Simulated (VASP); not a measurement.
# From an unnamed-code input to VASP: LuSb (distorted zincblende)

Unnamed-code input

```yaml
crystal:
  lattice:
    - [0.1054, 3.2748, 3.3367]
    - [3.3342, -0.0142, 3.4563]
    - [3.3968, 3.4571, -0.0769]
  atoms:
    - { symbol: Lu, position: [0.9915, 0.0048, 0.9975] }
    - { symbol: Sb, position: [0.2409, 0.2587, 0.2518] }
kpoints:
  mp_grid: { grid: [6, 6, 6] }
hamiltonian:
  xc: pbe
scf:
  occupations: { method: fermi_dirac, width: 0.02 }
  n_extra_bands: 4
output:
  forces: true
  stress: true
  eigenvalues: true
```

Problem. Write VASP inputs for this cell and level of theory.

Solution. 

INCAR

```
SIGMA = 0.02
LASPH = .TRUE.
NBANDS = 14
ISMEAR = -1
NELM = 120
NSW = 0
PREC = Accurate
LWAVE = .FALSE.
LREAL = .FALSE.
ENCUT = 520
ISIF = 2
IBRION = -1
LCHARG = .FALSE.
EDIFF = 1E-7
GGA = PE
```

KPOINTS

```
KPOINTS created by Atomic Simulation Environment
0
Gamma
6 6 6
0 0 0
```

POSCAR

```
Lu Sb
 1.0000000000000000
     0.1054000000000000    3.2747999999999999    3.3367000000000000
     3.3342000000000001   -0.0142000000000000    3.4563000000000001
     3.3967999999999998    3.4571000000000001   -0.0769000000000000
 Lu  Sb
   1   1
Cartesian
  3.5088162600000001  6.6953532900000008  3.2482205400000002
  1.7432626400000000  1.6557235600000000  1.6785924200000000
```

VASP ran with the recommended PBE PAW datasets (14 valence electrons in the cell). Other inputs would serve too.

|  | unnamed code | VASP |
| --- | --- | --- |
| gap between bands v and c on the k mesh | 1.29 eV | 1.29 eV |
| least direct gap on the k mesh | 1.29 eV | 1.29 eV |
| pressure | 2.1 GPa | 2.1 GPa |
| largest force | 0.80 eV/Å | 0.79 eV/Å |

Datasets and cutoffs are each program's own. VASP's cell holds 14 valence electrons and the unnamed code's 40. The unnamed code's stress includes a Pulay correction; VASP's doesn't.

Timing: the PBE single point behind this (2 atoms in its input) took 1.8 min (wall time) on one MPI rank of Intel Xeon Platinum 8488C. The command was `mpirun -np 1 vasp_std`. The host was shared with other jobs.
